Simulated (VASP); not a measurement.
The cell holds one CsBr (CsCl type) (110) slab, with vacuum along c, ions free to move until forces fall under 0.03 eV/Å, no reconstruction beyond this cell, dipole correction on. Ionisation potential and electron affinity count from the cell's own band edges, surface states included.

```xyz
6
Lattice="4.3898 0.0000 0.0000 0.0000 6.2081 0.0000 0.0000 0.0000 24.6611" Properties=species:S:1:pos:R:3 pbc="T T T"
Cs     0.0000     3.1041     9.2533
Cs     0.0000     0.0000    12.3305
Cs     0.0000     3.1041    15.4078
Br     2.1949     0.0000     9.2271
Br     2.1949     3.1041    12.3305
Br     2.1949     0.0000    15.4340
```

Method: PBE GGA, VASP's PBE PAW potentials (set 64) (plane waves; VASP). Numerical set-up: 400 eV cut-off, 5×4×1 Γ-centred mesh, Gaussian smearing of 0.050 eV, potentials Cs_sv Br.

Slab and bulk use different k-meshes, so the surface energy is good to a few per cent at best. Unless said otherwise, spin-orbit coupling is left out, though it shifts the bands of the heavy elements here.

Predict its surface energy, ionisation potential, electron affinity, band gap (on the k-mesh).

The surface energy is 8 meV/Å². The ionisation potential is 5.12 eV and the electron affinity is 1.43 eV. The band gap (on the k-mesh) is 3.69 eV.

The cell is a thin slab with vacuum, built from CsBr (CsCl type): (110) face.
